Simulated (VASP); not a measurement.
# VASP inputs for LuP (strained zincblende)

INCAR

```
NELM = 120
LASPH = .TRUE.
ENCUT = 520
ALGO = Normal
IBRION = -1
ISIF = 2
ISMEAR = 0
LELF = .TRUE.
NSW = 0
LCHARG = .TRUE.
PREC = Accurate
EDIFF = 1E-7
LREAL = .FALSE.
METAGGA = R2SCAN
LWAVE = .FALSE.
SIGMA = 0.01
NBANDS = 14
```

KPOINTS

```
KPOINTS created by Atomic Simulation Environment
0
Gamma
8 8 8
0 0 0
```

KPOINTS_OPT

```
special points
6
Reciprocal
0.0000000000 0.0000000000 0.0000000000 1
-0.5000000000 -0.5000000000 0.0000000000 1
-0.3750000000 -0.3750000000 0.2500000000 1
-0.3750000000 0.0000000000 0.3750000000 1
0.0000000000 0.0000000000 0.5000000000 1
-0.5000000000 -0.2500000000 0.2500000000 1
```

POSCAR

```
Lu P
 1.0000000000000000
     0.0000000000000000    3.0687482069000001    3.0687482069000001
     2.9153107966000000    0.0000000000000000    3.0687482069000001
     2.9153107966000000    3.0687482069000001    0.0000000000000000
 Lu  P
   1   1
Cartesian
  0.0000000000000000  0.0000000000000000  0.0000000000000000
  1.4576553983000000  1.5343741034499998  1.5343741034499998
```

VASP ran with the recommended PBE PAW datasets (14 valence electrons in the cell).

Problem. What does this run give?

Solution. gap between bands v and c 1.80 eV; least direct gap 1.80 eV; pressure 3.3 GPa.

Band v is the last that the valence electrons fill when counted band by band, and c is the next. Levels in eV from the top of v:

```tsv
point	v−1	v	c	c+1
Γ	-0.92	-0.84	3.73	4.04
X	-0.08	0.00	1.80	3.77
K	-0.98	-0.16	2.18	4.19
L	-0.68	-0.46	4.14	4.73
W	-1.60	-0.19	2.14	3.90
```

The r2SCAN single point behind this (2 atoms in its input) took 3.4 min on one MPI rank of Intel Xeon Platinum 8488C. Launch command: `mpirun -np 1 vasp_std`. The host was shared with other jobs.
